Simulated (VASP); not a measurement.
OSZICAR of a VASP run on VN (rock salt):

File OSZICAR:
```
       N       E                     dE             d eps       ncg     rms          rms(c)
DAV:   1     0.151636744592E+03    0.15164E+03   -0.10166E+04  4298   0.157E+03
DAV:   2    -0.127026291403E+02   -0.16434E+03   -0.15959E+03  4665   0.424E+02
DAV:   3    -0.202789210929E+02   -0.75763E+01   -0.75066E+01  4664   0.930E+01
DAV:   4    -0.203864713052E+02   -0.10755E+00   -0.10755E+00  4950   0.106E+01
DAV:   5    -0.203876993700E+02   -0.12281E-02   -0.12273E-02  4730   0.104E+00    0.295E+01
DAV:   6    -0.161914749495E+02    0.41962E+01   -0.33391E+01  5340   0.732E+01    0.103E+01
DAV:   7    -0.150904952936E+02    0.11010E+01   -0.93029E+00  4936   0.387E+01    0.988E+00
DAV:   8    -0.149378745574E+02    0.15262E+00   -0.68778E-01  4601   0.124E+01    0.169E+00
DAV:   9    -0.149348019436E+02    0.30726E-02   -0.27156E-02  4465   0.215E+00    0.404E-01
DAV:  10    -0.149330159259E+02    0.17860E-02   -0.44755E-03  5845   0.946E-01    0.274E-01
DAV:  11    -0.149328126810E+02    0.20324E-03   -0.26472E-03  4315   0.730E-01    0.157E-01
DAV:  12    -0.149327544699E+02    0.58211E-04   -0.15577E-04  4290   0.192E-01    0.766E-02
DAV:  13    -0.149327403920E+02    0.14078E-04   -0.75580E-05  4415   0.116E-01    0.488E-03
DAV:  14    -0.149327407495E+02   -0.35747E-06   -0.12029E-06  4590   0.124E-02    0.121E-03
DAV:  15    -0.149327408165E+02   -0.66970E-07   -0.54603E-08  2250   0.298E-03
   1 F= -.14932741E+02 E0= -.14932741E+02  d E =0.000000E+00
```

Problem. Which electronic solver shows in the log?

Solution. It is blocked Davidson (ALGO = Normal, or the opening steps of other solvers). The INCAR had ALGO = Normal.

Problem. How was spin treated?

Solution. Without spin polarisation: there is no mag entry.

Problem. Can the final energy be trusted as converged?

Solution. Self-consistency was reached. It stopped with EDIFF = 1E-7, NELM = 100 (optB88-vdW, plane waves, VASP's PBE PAW potentials (set 64)).

The compound is VN in the rock salt structure, which distorts at low temperature. It was relaxed first. The run is not spin-polarised, so no magnetic state was tried. VASP warned that the highest band is occupied, so more bands are needed.
